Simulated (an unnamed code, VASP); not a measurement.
**Y2CF2: VASP beside the unnamed code**

One calculation is typed for both programs; each brings its own data sets. How far apart do they land? The cell is taken from a series of runs on this material, whose earlier steps may have relaxed, scaled, displaced or heated it; both programs get it as it stands.

Method: plane waves, with VASP 6.6.1 beside it; LDA, in the unnamed code.

### 1. The structure

The cell holds 5 atoms: 1 C, 2 Y and 2 F. Cell: a = 3.600 Å, b = 3.600 Å, c = 20.000 Å, α = 90.0°, β = 90.0°, γ = 120.0°. Vacuum lies along c.

### 2. The unnamed code: single point, LDA

The unnamed code runs on its default PAW (the set named soft_2) files.

A single point takes one fixed geometry, so differences don't come from the geometry; what else differs is listed under the comparison.

input.yaml reads:

```yaml
crystal:
  lattice:
    - [3.6, 0.0, 0.0]
    - [-1.8, 3.11769, 0.0]
    - [0.0, 0.0, 20.0]
  atoms:
    - { symbol: C, position: [0.0, 0.0, 0.5] }
    - { symbol: "Y", position: [0.333333, 0.666667, 0.56] }
    - { symbol: "Y", position: [0.666667, 0.333333, 0.44] }
    - { symbol: F, position: [0.666667, 0.333333, 0.6175] }
    - { symbol: F, position: [0.333333, 0.666667, 0.3825] }
  periodic: [true, true, false]
kpoints:
  mp_grid: { grid: [6, 6, 1] }
hamiltonian:
  xc: lda
scf:
  occupations: { method: gaussian, width: 0.1 }
output:
  forces: true
  stress: true
  eigenvalues: true
```

Launch:

```
$ dft run input.yaml --threads 2 --pin off --max-ram 5120MiB --backend cpu --events-out ev --progress --plain --runs-dir out
```

Numbers of over 12 decimals in the logs are rounded to 6 here.

The program printed:

```text
Warning: crystal.periodic: the lattice vector that does not repeat stood 0.000° off the slab's normal, 20.000 Å along it as the deck builds it. The run solves the slab on a vector along the normal, 33.200 Å long, with every atom where it was (on the deck's vector they left 15.30 Å outside them, and the widest stretch free of ions among them is 1.20 Å). A fractional position that the run reports is one of the run's ce [...]
Warning: the atoms were moved onto the symmetric positions of the space group found under crystal.symmetry.tolerance 1.0e-5 (fractional; no operation is sought that the atoms, as they stand in a round, miss by more than twice it, and no atom is moved by as much as it), and the run uses the moved positions. Before a round's move an operation carried an atom to 3.60e-6 Å from where it should land, the largest such dist [...]
crystal.periodic: the lattice vector that does not repeat stood 0.000° off the slab's normal, 20.000 Å along it as the deck builds it. The run solves the slab on a vector along the normal, 33.200 Å long, with every atom where it was (on the deck's vector they left 15.30 Å outside them, and the widest stretch free of ions among them is 1.20 Å). A fractional position that the run reports is one of the run's cell, which [...]
Engine: dft, aarch64-unknown-linux-gnu
Pseudopotentials: kind: paw
Pseudopotential: C, paw, valence charge 4, recommended cutoff 420 eV (normal), C.paw
Pseudopotential: Y, paw, valence charge 11, recommended cutoff 420 eV (normal), Y.paw
Pseudopotential: F, paw, valence charge 7, recommended cutoff 420 eV (normal), F.paw
Functional definition: SPW92
  exchange = slater_x
  correlation = pw_c
Crystal: 5 atoms, lattice volume = 372.626 Å³
Basis set: ecut = 420 eV, 7203 PW (Γ)
Bands: 25, of which v1, the nominal top of the filled ones, is band 20 counted from 1 (19 counted from 0)
Symmetry: 12 space group operations
Space group: P-3m1 (ITA 164), of the structure as read, at distance tolerance 7.2e-5 Å
k-points: 7 of 36
Non-local potential: C, projectors of the file, l = 0: 2, l = 1: 2, l = 2: 1
Non-local potential: Y, projectors of the file, l = 0: 3, l = 1: 2, l = 2: 2, l = 3: 1
Non-local potential: F, projectors of the file, l = 0: 2, l = 1: 2, l = 2: 1
PAW form: soft (Blöchl's): semilocal exchange-correlation on the pseudo side does not see the compensation charge
PAW frozen core: C, regenerated for the run's functional, and the local potential with it (the file was generated under x = pbe(κ = 0.804, μ = 0.219515), c = pbe(β = 0.066725))
PAW frozen core: Y, regenerated for the run's functional, and the local potential with it (the file was generated under x = pbe(κ = 0.804, μ = 0.219515), c = pbe(β = 0.066725))
PAW frozen core: F, regenerated for the run's functional, and the local potential with it (the file was generated under x = pbe(κ = 0.804, μ = 0.219515), c = pbe(β = 0.066725))
PAW one-centre angular grid: C, 110 points (default); XC on 64 Gauss nodes
PAW one-centre angular grid: Y, 590 points (default); XC on 64 Gauss nodes
PAW one-centre angular grid: F, 110 points (default); XC on 64 Gauss nodes
Initial density: superposition of atomic densities (neutral atoms: chi_scale 0, normalization atom), corrected by the library's trained network
Initial wavefunctions: pseudopotential atomic-orbital guess
Functional: x = slater, c = lda
SCF iter   1: F=—  HF=-9327.651227 eV  |F-HF|=—  |Δ(HF+E_count)|=         —  Δρ=6.37e-3  dr2=1.24e-1  ethr=1.77e-3  ⟨swp⟩=10.1  Hψ=1168  notcnv=0
preconditioner: auto → Resta (q_TF=auto, 1.881 Å⁻¹)  ε∞=1.5  [insulator: Δε(μ)=1.384 eV  Ē_g=15.782 eV  σ=0.100 eV  W_gap=1.00  n_scr=18 (ndim 8)  ℏωp=11.5 eV  f_vac=0.778  D(μ)=0.00/eV (n_scr^D=0)  ε∞_Penn≈1.5  vacuum switching on, ρ_ref=1.8e-2 e/Å³]
SCF iter   2: F=—  HF=-9327.629089 eV  |F-HF|=—  |Δ(HF+E_count)|=   2.21e-2  Δρ=3.71e-3  dr2=2.95e-2  ethr=3.11e-4  ⟨swp⟩=3.0  Hψ=442  notcnv=0  defer=7
SCF iter   3: F=—  HF=-9327.621723 eV  |F-HF|=—  |Δ(HF+E_count)|=   7.37e-3  Δρ=1.04e-3  dr2=2.11e-3  ethr=7.38e-5  ⟨swp⟩=2.6  Hψ=333  notcnv=0  defer=7
SCF iter   4: F=—  HF=-9327.621849 eV  |F-HF|=—  |Δ(HF+E_count)|=   1.26e-4  Δρ=1.72e-4  dr2=7.45e-5  ethr=5.28e-6  ⟨swp⟩=3.4  Hψ=361  notcnv=0  defer=7
SCF iter   5: F=—  HF=-9327.621898 eV  |F-HF|=—  |Δ(HF+E_count)|=   4.96e-5  Δρ=5.13e-5  dr2=1.43e-5  ethr=1.86e-7  ⟨swp⟩=3.3  Hψ=343  notcnv=0  defer=7
SCF iter   6: F=—  HF=-9327.621902 eV  |F-HF|=—  |Δ(HF+E_count)|=   3.82e-6  Δρ=2.58e-5  dr2=2.50e-6  ethr=3.57e-8  ⟨swp⟩=3.0  Hψ=324  notcnv=0  defer=7
SCF iter   7: F=—  HF=-9327.621903 eV  |F-HF|=—  |Δ(HF+E_count)|=   5.15e-7  Δρ=7.47e-6  dr2=1.62e-7  ethr=6.25e-9  ⟨swp⟩=3.0  Hψ=289  notcnv=0  defer=7
SCF iter   8: F=-9327.621903 eV  HF=-9327.621903 eV  |F-HF|=3.62e-9  |Δ(HF+E_count)|=   4.02e-8  Δρ=1.67e-6  dr2=9.94e-9  ethr=2.50e-10  ⟨swp⟩=16.7  Hψ=1101  notcnv=0
SCF 1 converged in 8 iterations: F = -9327.621903 eV  dr2 = 9.94e-9
  greatest PAW one-centre occupation: 0.993 electrons in one spin orbital (limit 2), on the Y atom at site 2 (counted from 0), in its partial waves of l = 0
SCF converged after 8 iterations
Free energy (F): -9327.621903 eV
Harris-Foulkes:  -9327.621903 eV  (|F-HF|=3.62e-9)
Internal energy: -9327.621903 eV  (E = F + TS)
E sigma→0 (E₀):  -9327.621903 eV
Fermi energy:    -4.551517 eV
--- Per-component energies (eV) ---
  E_band       = -794.543044
  E_kinetic    = 1116.579027
  E_local      = -83917.456364  (includes V_loc(G=0)·N_el)
  E_nonlocal   = 286.770223
  E_hartree    = 41318.603941
  E_xc         = -551.119884
  E_vxc        = -663.562564  (∫ρ·V_xc dr)
  E_paw        = -5914.971960  (= ΣΔE_a)
  E_vpaw       = -254.075920  (= ΣTr[D̂ρ^β])
  E_aug_tail   = 0.004036  (compensation charges beyond the density's cutoff)
  E_ewald      = 38333.020573
  E_core_change = 0.948508  (= ΣΔE_core)
  E_smearing   = -0.000000  (= −TS)
  E_closure    = 0.000000  (closes the sum)
  Σ components = -9327.621903   (vs F -9327.621903, Δ=0.00e0)
--- Forces (eV/Å), atoms counted from 1 ---
  atom   1  C     -0.00000000     0.00000000     0.00000000
  atom   2  Y      0.00000000     0.00000000     3.19382184
  atom   3  Y     -0.00000000    -0.00000000    -3.19382184
  atom   4  F     -0.00000000    -0.00000000    -0.39768631
  atom   5  F      0.00000000     0.00000000     0.39768631
  max |Σ_I F_I| component: 9.25e-18 eV/Å
--- 2D stress c σ (N/m, compression-positive) ---
       -2.332660       0.000000       0.000000
        0.000000      -2.332660       0.000000
        0.000000       0.000000       0.000000
  P = ½ c Tr σ = -2.3327 N/m
--- Band table (eV; the first three rows and the last of 7) ---
  k-point 0: bands = [... 16 lower, -10.0334, -6.3713, -5.5770, -5.5770, -2.2626, -2.2626, -1.8926 (-1.8926°), -1.6940, ... 1 higher]
  k-point 1: bands = [... 16 lower, -9.9646, -6.1614, -5.9140, -5.6053, -2.8167, -1.7570, -1.3171, -1.2611, ... 1 higher]
  k-point 2: bands = [... 16 lower, -10.1548, -6.3547, -5.5514, -5.4785, -3.5460, -0.9348, -0.5506, -0.5063, ... 1 higher]
  k-point 6: bands = [... 16 lower, -10.0812, -6.0773, -6.0773, -5.3511, -2.0256, -1.5128, -1.5128, 0.5098, ... 1 higher]
  ° read free of the cell's end (the report's vacuum.weakly_bound_levels)
```

It took 2.6 s on 2 threads of Arm Neoverse V1, shared host; peak memory 0.52 GiB.

The column dr2 measures how far the density is from self-consistency, as an energy; F and HF (Harris–Foulkes) agree once it is small.

### 3. VASP: single point, LDA

The same cell, functional (in two slightly different forms), mesh and smearing now go to VASP, with its own data sets.

Lines of VASP's logs that name or quote its potential files are left out.

INCAR reads:

```
SYSTEM = Y2CF2
  PREC = Accurate
  ENCUT = 520
  EDIFF = 1E-6
  ISMEAR = 0
  SIGMA = 0.1
  LREAL = .False.
  LASPH = .True.
  NELM = 60
  ALGO = Normal
  ISIF = 2
  LWAVE = .False.
  LCHARG = .True.
  LDIPOL = .True.
  IDIPOL = 3
  DIPOL = 0.5 0.5 0.500
  LELF = .True.
  LVHAR = .True.
  LVACPOTAV = .True.
  NBANDS = 28
```

POSCAR reads:

```
Y2CF2
1.0
    3.6000000000      0.0000000000      0.0000000000
   -1.8000000000      3.1176900000      0.0000000000
    0.0000000000      0.0000000000     20.0000000000
C Y F
1 2 2
Direct
    0.0000000000      0.0000000000      0.5000000000
    0.3333330000      0.6666670000      0.5600000000
    0.6666670000      0.3333330000      0.4400000000
    0.6666670000      0.3333330000      0.6175000000
    0.3333330000      0.6666670000      0.3825000000
```

KPOINTS reads:

```
regular mesh
0
Gamma
  6 6 1
  0 0 0
```

PAW data sets: C, Y_sv and F (LDA family, release 64).

Launch:

```
$ mpirun -np 1 vasp_std > vasp.out
```

The program printed:

```text
[banner, memory and clock lines left out]
POSCAR found type information on POSCAR C Y F
 POSCAR found :  3 types and       5 ions
 LDA part: xc-table for (Slater(with rela. corr.)+CA(PZ))
 , standard interpolation
 POSCAR, INCAR and KPOINTS ok, starting setup
 FFT: planning ... GRIDC
 FFT: planning ... GRID_SOFT
 FFT: planning ... GRID
 WAVECAR not read
 entering main loop
N       E                     dE             d eps       ncg     rms          rms(c)
DAV:   1     0.312158225842E+03    0.31216E+03   -0.19489E+04   432   0.122E+03
DAV:   2    -0.130400789368E+02   -0.32520E+03   -0.31615E+03   512   0.327E+02
DAV:   3    -0.458044391023E+02   -0.32764E+02   -0.32573E+02   532   0.923E+01
DAV:   4    -0.483024105018E+02   -0.24980E+01   -0.24923E+01   728   0.206E+01
DAV:   5    -0.483413007806E+02   -0.38890E-01   -0.38886E-01   544   0.254E+00    0.501E+01
DAV:   6    -0.406069191995E+02    0.77344E+01   -0.46286E+01   436   0.264E+01    0.470E+01
DAV:   7    -0.404981309317E+02    0.10879E+00   -0.26685E+00   536   0.744E+00    0.278E+01
DAV:   8    -0.403504572043E+02    0.14767E+00   -0.62524E-01   544   0.348E+00    0.106E+00
DAV:   9    -0.403198996337E+02    0.30558E-01   -0.21570E-01   512   0.163E+00    0.586E-01
DAV:  10    -0.403120227090E+02    0.78769E-02   -0.10725E-02   544   0.534E-01    0.287E-01
DAV:  11    -0.403053268677E+02    0.66958E-02   -0.55317E-03   576   0.396E-01    0.169E-01
DAV:  12    -0.403025180099E+02    0.28089E-02   -0.61149E-03   508   0.428E-01    0.124E-01
DAV:  13    -0.403037520435E+02   -0.12340E-02   -0.13381E-03   508   0.177E-01    0.554E-02
DAV:  14    -0.403047552240E+02   -0.10032E-02   -0.42882E-04   480   0.105E-01    0.532E-02
DAV:  15    -0.403053673987E+02   -0.61217E-03   -0.15071E-04   528   0.506E-02    0.211E-02
DAV:  16    -0.403056466266E+02   -0.27923E-03   -0.40693E-05   492   0.258E-02    0.117E-02
DAV:  17    -0.403058152911E+02   -0.16866E-03   -0.19306E-05   468   0.186E-02    0.140E-02
DAV:  18    -0.403059180032E+02   -0.10271E-03   -0.10634E-05   424   0.153E-02    0.238E-03
DAV:  19    -0.403059754180E+02   -0.57415E-04   -0.40959E-06   440   0.602E-03    0.482E-03
DAV:  20    -0.403060292187E+02   -0.53801E-04   -0.37548E-06   440   0.775E-03    0.237E-03
DAV:  21    -0.403060375019E+02   -0.82832E-05   -0.18396E-07   412   0.220E-03    0.926E-04
DAV:  22    -0.403060443541E+02   -0.68522E-05   -0.19781E-07   360   0.213E-03    0.513E-04
DAV:  23    -0.403060451595E+02   -0.80546E-06   -0.31208E-08   404   0.735E-04
   1 F= -.40306045E+02 E0= -.40306045E+02  d E =-.134492E-11
[... lines that VASP prints between these steps are left out, but for these:]
|                                                                             |
|           W    W    AA    RRRRR   N    N  II  N    N   GGGG   !!!           |
|           W    W   A  A   R    R  NN   N  II  NN   N  G    G  !!!           |
|           W    W  A    A  R    R  N N  N  II  N N  N  G       !!!           |
|           W WW W  AAAAAA  RRRRR   N  N N  II  N  N N  G  GGG   !            |
|           WW  WW  A    A  R   R   N   NN  II  N   NN  G    G                |
|           W    W  A    A  R    R  N    N  II  N    N   GGGG   !!!           |
|                                                                             |
|     Did not find any points to average over, which means that no vacuum     |
|     field-free region was found. Please increase the size of  your cell     |
|     in the dimension of the dipole correction to obtain accurate            |
|     workfunction values.                                                    |
|                                                                             |
```

[end of part 1 of 2]

[Lines on the potential files, build, host, timing and source positions are cut from VASP's logs without a mark.]

[Logs are printed without paths, hosts, clocks, repeated set-up lines and the standing remarks that a program may print on its own settings, such as how far it seeks lower states.]

[Hosts, paths, dates, database ids (printed as entryN), source tags and the programs' standing remarks are cut or masked in the printed files.]

[VASP runs that did not converge can be left out without a line of their own.]
